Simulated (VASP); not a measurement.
A convergence study with VASP on Eu (bcc): a few settings are varied, all else stays as given below, so the limit is that of these other settings. The cell's lengths are 1 % over those of the tabulated start, so it is off equilibrium.

```
CELL_PARAMETERS angstrom
     -2.31290     2.31290     2.31290
      2.31290    -2.31290     2.31290
      2.31290     2.31290    -2.31290
ATOMIC_POSITIONS crystal
  Eu 0.00000 0.00000 0.00000
```

Computed with PBE GGA, VASP's PBE PAW potentials (set 64) (plane waves; VASP). The last row used: 900 eV cut-off, 10×10×10 Γ-centred mesh, first-order Methfessel-Paxton smearing of 0.10 eV, potentials Eu_3.

The 4f electrons are frozen in the core of the potentials Eu_2 (divalent) and Eu_3 (trivalent), but are valence electrons in Eu. Eu metal is divalent, so the rows of Eu_3 describe a valence state that the real metal doesn't have. All runs are non-magnetic, while real Eu has large 4f moments. The rows of Eu therefore belong to a state well above the ground state and, with too few bands as well, show only the trend with the cut-off, not the metal's true energy or pressure. Energies of different potentials or hybrids have different zeros.

| setting | E (eV/atom) | pressure (GPa) | plane waves |
|---|---|---|---|
| ENCUT = 300, POTCAR Eu_2 | -1.8384 | -1.22 | 603 |
| ENCUT = 400, POTCAR Eu_2 | -1.8386 | -1.22 | 935 |
| ENCUT = 520, POTCAR Eu_2 | -1.8387 | -1.21 | 1347 |
| ENCUT = 700, POTCAR Eu_2 | -1.8386 | -1.21 | 2098 |
| ENCUT = 900, POTCAR Eu_2 | -1.8386 | -1.21 | 3062 |
| ENCUT = 300, POTCAR Eu | ___ | ___ | 603 |
| ENCUT = 400, POTCAR Eu | -3.6738 | -5.84 | 935 |
| ENCUT = 520, POTCAR Eu | -3.6924 | -5.54 | 1347 |
| ENCUT = 700, POTCAR Eu | ___ | ___ | 2098 |
| ENCUT = 900, POTCAR Eu | -3.6950 | -5.46 | 3062 |
| ENCUT = 300, POTCAR Eu_3 | -3.9721 | -7.58 | 603 |
| ENCUT = 400, POTCAR Eu_3 | -3.9723 | -7.58 | 935 |
| ENCUT = 520, POTCAR Eu_3 | -3.9723 | -7.58 | 1347 |
| ENCUT = 700, POTCAR Eu_3 | -3.9723 | -7.58 | 2098 |
| ENCUT = 900, POTCAR Eu_3 | -3.9723 | -7.58 | 3062 |

Some entries are withheld; supply them.

- ENCUT = 700, POTCAR Eu, E (eV/atom): -3.6942
- ENCUT = 700, POTCAR Eu, pressure (GPa): -5.52
- ENCUT = 300, POTCAR Eu, E (eV/atom): -3.6398
- ENCUT = 300, POTCAR Eu, pressure (GPa): -7.28

VASP warned of too few bands at ENCUT = 300, POTCAR Eu; ENCUT = 400, POTCAR Eu; ENCUT = 520, POTCAR Eu; ENCUT = 700, POTCAR Eu; ENCUT = 900, POTCAR Eu.

Left out are rungs that failed or repeat a setting and relaxations that didn't move; long series are thinned to 24 rows.

The compound is Eu in the bcc structure. The cell was not relaxed at this level.
